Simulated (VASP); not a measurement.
# Li3In (Pm-3m) in VASP: notebook

Runs on Li3In. Level: PBEsol. Tasks: relaxation of cell and atoms.

All numbers are computed with VASP 6.6.1; they aren't measurements. Logs are shortened: lines on timing, memory, paths and dates and some standing lists are left out, and cuts for length are marked.

## (1) The crystal as given

It takes space group Pm-3m (No. 221, cubic). The conventional cell has a = 4.150 Å, b = 4.150 Å, c = 4.150 Å, α = 90.00°, β = 90.00°, γ = 90.00°. Around In (site symmetry m-3m) lie 12 Li at 2.93 Å. Li (site symmetry 4/mmm) is surrounded by 4 In at 2.93 Å and 8 Li at 2.93 Å.

The cell was built by a generator and needn't be a form met in nature.

## (2) Relaxation of cell and atoms, PBEsol

The input, INCAR:

```
PREC = Accurate
ENCUT = 600
EDIFF = 1E-6
ISMEAR = 1
SIGMA = 0.1
LREAL = False
LASPH = True
NELM = 80
ALGO = Normal
ISIF = 3
LWAVE = False
LCHARG = False
GGA = PS
IBRION = 2
NSW = 80
EDIFFG = -0.01
```

The input, KPOINTS:

```
regular mesh
0
Gamma
  5 5 5
```

The input, POSCAR:

```
Li3In
1.0
    4.1500000000      0.0000000000      0.0000000000
    0.0000000000      4.1500000000      0.0000000000
    0.0000000000      0.0000000000      4.1500000000
In Li
1 3
Direct
    0.0000000000      0.0000000000      0.0000000000
    0.0000000000      0.5000000000      0.5000000000
    0.5000000000      0.0000000000      0.5000000000
    0.5000000000      0.5000000000      0.0000000000
```

Potentials or basis: VASP PAW PBE potentials, release 64 (In_d, Li_sv).

Launch:

```bash
cat potpaw_PBE.64/In_d/POTCAR potpaw_PBE.64/Li_sv/POTCAR > POTCAR
mpirun -np 1 vasp_std > vasp.out
```

OUTCAR:

```text
PREC = Accurate
   ENCUT = 600
   EDIFF = 1E-6
   ISMEAR = 1
   LREAL = False
   LASPH = True
   NELM = 80
   ISIF = 3
   GGA = PS
   IBRION = 2
   NSW = 80
   EDIFFG = -0.01

 ion  position               nearest neighbor table
   1  0.000  0.000  0.000-   2 2.93   3 2.93   4 2.93   2 2.93   3 2.93   2 2.93   4 2.93   2 2.93
                             3 2.93   4 2.93   3 2.93   4 2.93
   2  0.000  0.500  0.500-   1 2.93   1 2.93   1 2.93   1 2.93
   3  0.500  0.000  0.500-   1 2.93   1 2.93   1 2.93   1 2.93
   4  0.500  0.500  0.000-   1 2.93   1 2.93   1 2.93   1 2.93

  LATTYP: Found a simple cubic cell.
 ALAT       =     4.1500000000

  Lattice vectors:

 A1 = (   4.1500000000,   0.0000000000,   0.0000000000)
 A2 = (   0.0000000000,   4.1500000000,   0.0000000000)
 A3 = (   0.0000000000,   0.0000000000,   4.1500000000)

Analysis of symmetry for initial positions (statically):
=====================================================================
 Subroutine PRICEL returns:
 Original cell was already a primitive cell.

 Routine SETGRP: Setting up the symmetry group for a
 simple cubic supercell.

 Subroutine GETGRP returns: Found 48 space group operations
 (whereof 48 operations were pure point group operations)
 out of a pool of 48 trial point group operations.

The static configuration has the point symmetry O_h .

Analysis of symmetry for dynamics (positions and initial velocities):
=====================================================================
 Subroutine PRICEL returns:
 Original cell was already a primitive cell.

 Routine SETGRP: Setting up the symmetry group for a
 simple cubic supercell.

 Subroutine GETGRP returns: Found 48 space group operations
 (whereof 48 operations were pure point group operations)
 out of a pool of 48 trial point group operations.

The dynamic configuration has the point symmetry O_h .

 Subroutine INISYM returns: Found 48 space group operations
 (whereof 48 operations are pure point group operations),
 and found     1 'primitive' translations

----------------------------------------------------------------------------------------

                                     Primitive cell

  volume of cell :      71.4734

  direct lattice vectors                    reciprocal lattice vectors
     4.150000000  0.000000000  0.000000000     0.240963855  0.000000000  0.000000000
     0.000000000  4.150000000  0.000000000     0.000000000  0.240963855  0.000000000
     0.000000000  0.000000000  4.150000000     0.000000000  0.000000000  0.240963855

  length of vectors
     4.150000000  4.150000000  4.150000000     0.240963855  0.240963855  0.240963855

  position of ions in fractional coordinates (direct lattice)
     0.000000000  0.000000000  0.000000000
     0.000000000  0.500000000  0.500000000
     0.500000000  0.000000000  0.500000000
     0.500000000  0.500000000  0.000000000

  ion indices of the primitive-cell ions
   primitive index   ion index
                 1           1
                 2           2
                 3           3
                 4           4

----------------------------------------------------------------------------------------

 KPOINTS: regular mesh

Automatic generation of k-mesh.
 Grid dimensions read from file:
 generate k-points for:    5    5    5

 Generating k-lattice:

  Cartesian coordinates                     Fractional coordinates (reciprocal lattice)
     0.048192771  0.000000000  0.000000000     0.200000000  0.000000000  0.000000000
     0.000000000  0.048192771  0.000000000     0.000000000  0.200000000  0.000000000
     0.000000000  0.000000000  0.048192771     0.000000000  0.000000000  0.200000000

  Length of vectors
     0.048192771  0.048192771  0.048192771

  Shift w.r.t. Gamma in fractional coordinates (k-lattice)
     0.000000000  0.000000000  0.000000000

 Subroutine IBZKPT returns following result:
 ===========================================

 Found     10 irreducible k-points:

 Following reciprocal coordinates:
            Coordinates               Weight
  0.000000  0.000000  0.000000      1.000000
  0.200000  0.000000  0.000000      6.000000
  0.400000  0.000000  0.000000      6.000000
  0.200000  0.200000  0.000000     12.000000
  0.400000  0.200000  0.000000     24.000000
  0.400000  0.400000  0.000000     12.000000
  0.200000  0.200000  0.200000      8.000000
  0.400000  0.200000  0.200000     24.000000
  0.400000  0.400000  0.200000     24.000000
  0.400000  0.400000  0.400000      8.000000
   k-points           NKPTS =     10   k-points in BZ     NKDIM =     10   number of bands    NBANDS=     15
   number of dos      NEDOS =    301   number of ions     NIONS =      4
   total plane-waves  NPLWV =  46656
   dimension x,y,z NGX =    36 NGY =   36 NGZ =   36
   dimension x,y,z NGXF=    72 NGYF=   72 NGZF=   72
   ions per type =               1   3
   NGX,Y,Z   is equivalent  to a cutoff of  14.42, 14.42, 14.42 a.u.
   NGXF,Y,Z  is equivalent  to a cutoff of  28.84, 28.84, 28.84 a.u.
 SYSTEM =  unknown system
   PREC   = accura    normal or accurate (medium, high low for compatibility)
   ISTART =      0    job   : 0-new  1-cont  2-samecut
   ICHARG =      2    charge: 1-file 2-atom 10-const
   ISPIN  =      1    spin polarized calculation?
   LNONCOLLINEAR =      F non collinear calculations
   LSORBIT =      F    spin-orbit coupling
   LASPH  =      T    aspherical Exc in radial PAW
   ENCUT  =  600.0 eV  44.10 Ry    6.64 a.u.   8.29  8.29  8.29*2*pi/ulx,y,z
   NELM   =     80;   NELMIN=  2; NELMDL= -5     # of ELM steps
   EDIFF  = 0.1E-05   stopping-criterion for ELM
   LREAL  =      F    real-space projection
   EDIFFG = -.1E-01   stopping-criterion for IOM
   NSW    =     80    number of steps for IOM
   IBRION =      2    ionic relax: 0-MD 1-quasi-New 2-CG
   NFREE  =      1    steps in history (QN), initial steepest desc. (CG)
   ISIF   =      3    stress and relaxation
   ISYM   =      2    0-nonsym 1-usesym 2-fastsym
   POTIM  = 0.5000    time-step for ionic-motion
   TEBEG  =    0.0;   TEEND  =   0.0 temperature during run
   PSTRESS=    0.0 pullay stress
   NELECT =      22.0000    total number of electrons
   NUPDOWN=      -1.0000    fix difference up-down
   EMIN   =  10.00;   EMAX   =-10.00  energy-range for DOS
   EFERMI =   0.00;   METHOD = LEGACY
   ISMEAR =     1;   SIGMA  =   0.10  broadening in eV -4-tet -1-fermi 0-gaus
   EFERMI_NEDOS =   21; number of points for ismear=-14 and -15
   IALGO  =     38    algorithm
   IMIX   =      4    mixing-type and parameters
     AMIX     =   0.40;   BMIX     =  1.00
     AMIX_MAG =   1.60;   BMIX_MAG =  1.00
  volume/ion in A,a.u.               =      17.87       120.58
  Fermi-wavevector in a.u.,A,eV,Ry     =   1.105353  2.088814 16.623667  1.221805
  Thomas-Fermi vector in A             =   2.241839
   LORBIT       =      0    0 simple, 1 ext, 2 COOP (PROOUT), +10 PAW based schemes
   GGA     = PS    functional components
   LHFCALC =     F    Hartree Fock is set to
   AEXX    =    0.0000 exact exchange contribution
   IVDW    =     0    specifies the selected vdW correction
   LEPSILON=     F    determine dielectric tensor
   LRPA    =     F    only Hartree local field effects (RPA)
 conjugate gradient relaxation of ions
 non-spin polarized calculation
 Methfessel and Paxton  Order N= 1 SIGMA  =   0.10
  energy-cutoff  :      600.00
  volume of cell :       71.47
 maximum number of plane-waves:      2401
 NGX is ok and might be reduce to    36
   NGX = 17   NGY = 17   NGZ = 17

--------------------------------------- Ionic step        1  -------------------------------------------

 number of electron      22.0000026 magnetization

 Free energy of the ion-electron system (eV)
  ---------------------------------------------------
  ext. energy  EPLUGINS =         0.00000000
  ---------------------------------------------------
  free energy    TOTEN  =        -9.58306529 eV

  energy without entropy =       -9.56833928  energy(sigma->0) =       -9.57815662

------------------------ aborting loop because EDIFF is reached ----------------------------------------

  FORCE on cell =-STRESS in cart. coord.  units (eV):
  Direction    XX          YY          ZZ          XY          YZ          ZX
  --------------------------------------------------------------------------------------
  -------------------------------------------------------------------------------------
  Total        0.2993725      0.2993725      0.2993725     -0.0000000      0.0000000      0.0000000
  in kB        6.7108594      6.7108594      6.7108594     -0.0000000      0.0000000      0.0000000
  external PRESSURE =       6.7108594 kB  Pullay stress =       0.0000000 kB
[... 61 lines left out ...]
  energy  without entropy=       -9.5711291625  energy(sigma->0) =       -9.58080745

--------------------------------------- Ionic step        3  -------------------------------------------

 number of electron      22.0000036 magnetization

 Free energy of the ion-electron system (eV)
  ---------------------------------------------------
  ext. energy  EPLUGINS =         0.00000000
  ---------------------------------------------------
  free energy    TOTEN  =        -9.58697906 eV

  energy without entropy =       -9.57274346  energy(sigma->0) =       -9.58223386

 E-fermi :   3.4345     XC(G=0):  -8.6343

 val. band max:        3.3977399638   @ k =   0.4000   0.2000   0.0000
 cond. band min:       3.4367015525   @ k =   0.4000   0.4000   0.2000
 fundamental gap:      0.0389615887
 Fermi energy:         3.4344575583

 k-point     1 :       0.0000    0.0000    0.0000
  band No.  band energies     occupation
      1     -42.1602      2.00000
      2     -42.1309      2.00000
      3     -42.1309      2.00000
      4     -10.7883      2.00000
      5     -10.7883      2.00000
      6     -10.7548      2.00000
      7     -10.7548      2.00000
      8     -10.7548      2.00000
      9      -3.3390      2.00000
     10       3.8431     -0.00000
     11       3.8431     -0.00000
     12       3.8431     -0.00000
     13       5.9059      0.00000
     14       8.1901      0.00000
     15       8.1901      0.00000
[... 191 lines left out ...]
  FREE ENERGIE OF THE ION-ELECTRON SYSTEM (eV)
  ---------------------------------------------------
  free  energy   TOTEN  =        -9.5869790622 eV

  energy  without entropy=       -9.5727434574  energy(sigma->0) =       -9.58223386

 reached required accuracy - stopping structural energy minimisation
```

Run time: 16 s. Hardware: 1 thread of Intel Xeon 6975P-C (Granite Rapids), shared host; peak memory 0.2 GiB.

Results:

- Free energy: -9.5870 eV
- Relaxed volume: 18.29 Å³/atom
- Relaxed cell: a = 4.182 Å, b = 4.182 Å, c = 4.182 Å, α = 90.00°, β = 90.00°, γ = 90.00°
- Space group after relaxing (to 0.05 Å): Pm-3m (No. 221)
- Energy gained by relaxing: 1.0 meV/atom
- Ionic steps: 3
- Pressure after relaxing: 0.1 GPa
- Band gap on the k mesh: none (metal or under the smearing width)

Step by step:
```csv
step,energy change (eV),largest force (eV/Å),pressure (GPa),volume (Å³)
1,0.0000,0.0000,0.67,71.47
2,-0.0026,0.0000,0.38,72.25
3,-0.0039,0.0000,0.08,73.14
```

Final structure:
```yaml
crystal:
  lattice:
    - [4.18210, 0.00000, 0.00000]
    - [0.00000, 4.18210, 0.00000]
    - [0.00000, 0.00000, 4.18210]
  atoms:
    - { symbol: In, position: [0.00000, 0.00000, 0.00000] }
    - { symbol: Li, position: [0.00000, 0.50000, 0.50000] }
    - { symbol: Li, position: [0.50000, 0.00000, 0.50000] }
    - { symbol: Li, position: [0.50000, 0.50000, 0.00000] }
```

Levels at points of the mesh, in eV from the Fermi level:
```csv
k point,band 7,band 8,band 9,band 10,band 11,band 12,band 13,band 14,band 15
"(0.00, 0.00, 0.00)",-14.19,-14.19,-6.77,0.41,0.41,0.41,2.47,4.76,4.76
```

Caveat: the cutoff is under 1.25 times the usual one of these potentials, so pressure, stress and relaxed cells hold a basis-set (Pulay) error; the PAW data sets were made with another functional, which shifts forces and pressure a little.

[end of part 1 of 2]
